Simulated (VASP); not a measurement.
# YN in VASP 6.6.1, single-point calculation

INCAR

```
PREC = Accurate
ISMEAR = -1
LWAVE = .FALSE.
IBRION = -1
LREAL = .FALSE.
MAGMOM = 1
SIGMA = 0.02
ISPIN = 2
NELM = 84
GGA = PE
EDIFF = 1E-7
NBANDS = 15
LASPH = .TRUE.
LCHARG = .FALSE.
NSW = 0
ISIF = 2
ENCUT = 520
```

KPOINTS

```
KPOINTS created by Atomic Simulation Environment
0
Gamma
10 10 10
0 0 0
```

POSCAR

```
Y  N
 1.0000000000000000
     0.0482133326000000    2.4473005124000000    2.4473005124000000
     2.4473005124000000    0.0482133326000000    2.4473005124000000
     2.4473005124000000    2.4473005124000000    0.0482133326000000
 Y   N
   1   1
Cartesian
  0.0000000000000000  0.0000000000000000  0.0000000000000000
  2.4714071786999994  2.4714071786999994  2.4714071786999994
```

The recommended PBE PAW datasets give the neutral cell 16 valence electrons.

Command

```
mpirun -np 1 vasp_std
```

Question: Predict the outcome of this run.

Answer: VASP stopped before the first electronic step.

Standard output (part)

```
POSCAR found type information on POSCAR Y N
 POSCAR found :  2 types and       2 ions
|     EEEEEEE  RRRRRR   RRRRRR   OOOOOOO  RRRRRR      ###     ###     ###     |
|     E        R     R  R     R  O     O  R     R     ###     ###     ###     |
|     E        R     R  R     R  O     O  R     R     ###     ###     ###     |
|     EEEEE    RRRRRR   RRRRRR   O     O  RRRRRR       #       #       #      |
|     E        R    R   R    R   O     O  R    R      ###     ###     ###     |
|     EEEEEEE  R     R  R     R  OOOOOOO  R     R     ###     ###     ###     |
|     ERROR: You have set 1 value(s) for MAGMOM; however for                  |
|     spin-polarized calculations (ISPIN=2), MAGMOM has to be a list of       |
|     NIONS values. NIONS=2 in your calculation.                              |
|       ---->  I REFUSE TO CONTINUE WITH THIS SICK JOB ... BYE!!! <----       |
```

The fault: too few starting moments.

The VASP run behind this (2 atoms in its input) lasted 0.9 s of wall time on one MPI rank of Intel Xeon Platinum 8488C. The host was shared with other jobs.
